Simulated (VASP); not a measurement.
These are RPA correlation on PBE orbitals, VASP's PBE PAW potentials (set 64) (plane waves; VASP) values and carry that method's errors.

The input files of a VASP run:

### INCAR
```
ALGO=ACFDT
ENCUT=500
ENCUTGW=300
GGA=PE
ISMEAR=0
LASPH=.True.
LCHARG=.False.
LREAL=.False.
LWAVE=.False.
NBANDS=290
NOMEGA=12
PREC=Normal
SIGMA=0.01
SYSTEM=C
```

File POSCAR:
```
C
2.4881620
  0.0000000000   0.7071066916   0.7071066916
  0.7071066916   0.0000000000   0.7071066916
  0.7071066916   0.7071066916   0.0000000000
C
2
Cartesian
  0.0000000000   0.0000000000   0.0000000000
  0.3535533458   0.3535533458   0.3535533458
```

KPOINTS:
```
Regular mesh
0
gamma
4 4 4
0 0 0
```

POTCAR, in this order: C_GW_new (PBE.64 set). Program: vasp_std. Read from the step before: WAVECAR, WAVEDER.

The run wrote:

**OSZICAR**
```
energies w=
    0.000    0.984    0.000    3.158    0.000    6.005    0.000   10.181
    0.000   16.712    0.000   27.304    0.000   44.900    0.000   74.742
    0.000  126.624    0.000  220.778    0.000  410.444    0.000  944.498
NQ=   1    0.0000    0.0000    0.0000,
 performed        847000 updates of chi_q(r,r)
NQ=   2    0.2500    0.0000    0.0000,
 performed       1694000 updates of chi_q(r,r)
NQ=   3    0.5000    0.0000    0.0000,
 performed       2541000 updates of chi_q(r,r)
NQ=   4    0.2500    0.2500    0.0000,
 performed       3388000 updates of chi_q(r,r)
NQ=   5    0.5000    0.2500    0.0000,
 performed       4235000 updates of chi_q(r,r)
NQ=   6   -0.2500    0.2500    0.0000,
 performed       5082000 updates of chi_q(r,r)
NQ=   7    0.5000    0.5000    0.0000,
 performed       5929000 updates of chi_q(r,r)
NQ=   8   -0.2500    0.5000    0.2500,
 performed       6776000 updates of chi_q(r,r)
```

OUTCAR:
```


      cutoff energy     smooth cutoff   RPA   correlation   Hartree contr. to MP2
---------------------------------------------------------------------------------
            300.000           240.000      -13.4740375738      -20.6094815258
            285.714           228.571      -13.4228932211      -20.5542199252
            272.109           217.687      -13.3675401591      -20.4938156812
            259.151           207.321      -13.3052615657      -20.4254415891
            246.811           197.449      -13.2391652084      -20.3524894474
            235.058           188.046      -13.1694089787      -20.2751870667
            223.865           179.092      -13.0917580398      -20.1889535946
            213.204           170.564      -13.0066624865      -20.0939627614
  linear regression
  converged value                          -14.1743422390      -21.3835877755
```
(Selected blocks of OUTCAR.)

The mesh is coarse, so the correlation energy is not converged in k-points.

The compound is C in the diamond structure. This cell is one point of a volume scan, at 0.96 of the reference volume. The k-mesh is coarse (spacing up to 0.77 per Å, 2π included), so the numbers may not be converged in it.
